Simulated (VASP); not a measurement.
A cell of CoSi₂ (fluorite) near equilibrium:

```
CELL_PARAMETERS angstrom
      0.00000     2.67870     2.67870
      2.67870     0.00000     2.67870
      2.67870     2.67870     0.00000
ATOMIC_POSITIONS crystal
  Co 0.00000 0.00000 0.00000
  Si 0.25000 0.25000 0.25000
  Si 0.75000 0.75000 0.75000
```

All values below come from PBE GGA, VASP's PBE PAW potentials (set 64) (plane waves; VASP).

| run | ΔE (meV/atom) | σxx | σyy | σzz | largest shear component, with its sign (GPa) | largest force (eV/Å) |
|---|---|---|---|---|---|---|
| as it is | 0.0 | 0.05 | 0.05 | 0.05 | 0.00 | 0.000 |
| after one change | 0.9 | 0.10 | 0.10 | 0.08 | 0.88 | 0.216 |
Stress is in GPa, positive when the cell is compressed.

**Question.** What was changed between the two runs?
A) biaxial strain of -2.0 % in the yz plane
B) atom 2 (Si) moved by 0.200 Å along z
C) atom 3 (Si) moved by 0.025 Å along z
D) isotropic strain of +4.0 %

**Answer.** C, atom 3 (Si) moved by 0.025 Å along z

The compound is CoSi2 in the fluorite structure. The run is not spin-polarised, so no magnetic state was tried. The electron count is odd and the run is not spin-polarised, which forces a metal.
